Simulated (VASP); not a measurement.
All values below come from PBE GGA, VASP's PBE PAW potentials (set 64) (plane waves; VASP 6.6.1).

Input for VASP

### POSCAR
```
W
2.7565020
 -0.5883427619   0.5720503740   0.5714993133
  0.5883427619  -0.5720503740   0.5714993133
  0.5883427619   0.5720503740  -0.5714993133
W
1
direct
  0.0000000000   0.0000000000   0.0000000000
```

**INCAR**
```
# general
SYSTEM  = W
PREC    = Accurate
ENCUT   = 400
LREAL   = .FALSE.
LASPH   = .TRUE.

# electronic loop
EDIFF   = 1E-6
NELM    = 100
ALGO    = Normal
LMAXMIX = 6

# smearing
ISMEAR  = -5

# functional
GGA     = PE

# ions
ISIF    = 2

# output
LWAVE   = .FALSE.
LCHARG  = .FALSE.
```

File KPOINTS:
```
Regular mesh
0
gamma
 15 15 15
0 0 0
```

POTCAR, in this order: W_sv (PBE.64 set). Program: vasp_std.

Unless said otherwise, spin-orbit coupling is left out, though it shifts the bands of the heavy elements here.

Problem. Estimate the energy per atom (σ→0), band gap (on the k-mesh).

Solution. 
```json
{
  "energy per atom (σ→0)": "-12.945 eV/atom",
  "band gap (on the k-mesh)": "none (metal, semimetal or under 0.01 eV)"
}
```

OSZICAR:
```
...
DAV:   6    -0.130791598494E+02    0.49888E+00   -0.59387E-01 12113   0.103E+01    0.800E+00
DAV:   7    -0.129495345548E+02    0.12963E+00   -0.31658E-01 12635   0.702E+00    0.687E-01
DAV:   8    -0.129453903209E+02    0.41442E-02   -0.36330E-03 11695   0.895E-01    0.857E-02
DAV:   9    -0.129454319737E+02   -0.41653E-04   -0.12266E-04 12943   0.137E-01    0.483E-02
DAV:  10    -0.129454358675E+02   -0.38938E-05   -0.13737E-05 12272   0.536E-02    0.102E-02
DAV:  11    -0.129454381771E+02   -0.23096E-05   -0.19690E-07  6637   0.530E-03    0.695E-04
DAV:  12    -0.129454373713E+02    0.80580E-06   -0.15053E-08  5878   0.168E-03
   1 F= -.12945437E+02 E0= -.12945437E+02  d E =0.000000E+00
```

The compound is W in the bcc structure. The cell was not relaxed at this level, and it is slightly strained from cubic to body-centred orthorhombic. The run is one of a series of settings (ISMEAR = -5, SIGMA removed against the base run), some of them coarse on purpose.
